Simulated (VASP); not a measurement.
These are LDA (Ceperley-Alder, Perdew-Zunger), VASP's LDA PAW potentials (set 64) (plane waves; VASP) values and carry that method's errors.

VASP ran on this input.

File KPOINTS:
```
Automatic
0
G
  8 8 8
```

### INCAR
```
SYSTEM = InP
PREC = Accurate; ENCUT = 400; LREAL = .False.
LASPH = .True.
EDIFF = 1E-8; NELM = 100; ALGO = Normal
LMAXMIX = 4
ISMEAR = 0; SIGMA = 0.01
LWAVE = .False.; LCHARG = .False.
LEPSILON = .True.
```

POSCAR:
```
InP
1
    0.0000000000     2.8943186647     2.8943186647
    2.8943186647     0.0000000000     2.8943186647
    2.8943186647     2.8943186647     0.0000000000
In P
1 1
Direct
  0.0000000000   0.0000000000   0.0000000000
  0.2500000000   0.2500000000   0.2500000000
```

POTCAR, in this order: In_d P (LDA.64 set). Program: vasp_std.

The resulting files:

**OUTCAR**
```


 HEAD OF MICROSCOPIC STATIC DIELECTRIC TENSOR (INDEPENDENT PARTICLE, excluding Hartree and local field effects)
 ------------------------------------------------------
          15.819405    -0.000000    -0.000000
          -0.000000    15.819405     0.000000
          -0.000000    -0.000000    15.819405
 ------------------------------------------------------

 MACROSCOPIC STATIC DIELECTRIC TENSOR (including local field effects in DFT)
 ------------------------------------------------------
          15.170126     0.000000    -0.000000
          -0.000000    15.170126    -0.000000
           0.000000    -0.000000    15.170126
 ------------------------------------------------------

 PIEZOELECTRIC TENSOR (including local field effects)  for field in x, y, z        (e  Angst)
          XX          YY          ZZ          XY          YZ          ZX
  --------------------------------------------------------------------------------
  x    -0.00000     0.00000     0.00000     0.00000    -2.53607    -0.00000
  y    -0.00000     0.00000    -0.00000     0.00000     0.00000    -2.53607
  z     0.00000     0.00000    -0.00000    -2.53607     0.00000     0.00000

 PIEZOELECTRIC TENSOR (including local field effects)  for field in x, y, z        (C/m^2)
          XX          YY          ZZ          XY          YZ          ZX
  --------------------------------------------------------------------------------
  x    -0.00000     0.00000     0.00000     0.00000    -0.83792    -0.00000
  y    -0.00000     0.00000    -0.00000     0.00000     0.00000    -0.83792
  z     0.00000     0.00000    -0.00000    -0.83792     0.00000     0.00000

 BORN EFFECTIVE CHARGES (including local field effects) (in |e|, cummulative output)
 ---------------------------------------------------------------------------------
 ion    1
    1     2.54190     0.00000    -0.00000
    2     0.00000     2.54190     0.00000
    3     0.00000     0.00000     2.54190
 ion    2
    1    -2.54190    -0.00000     0.00000
    2    -0.00000    -2.54190    -0.00000
    3    -0.00000    -0.00000    -2.54190
```
(Selected blocks of OUTCAR.)

The dielectric constant is not converged on this 8 × 8 × 8 Γ-centred mesh and comes out clearly too large; it needs a denser mesh, and isn't the LDA value for InP.

The compound is InP in the zinc blende structure. This cell is one point of a volume scan, at 0.98 of the reference volume.
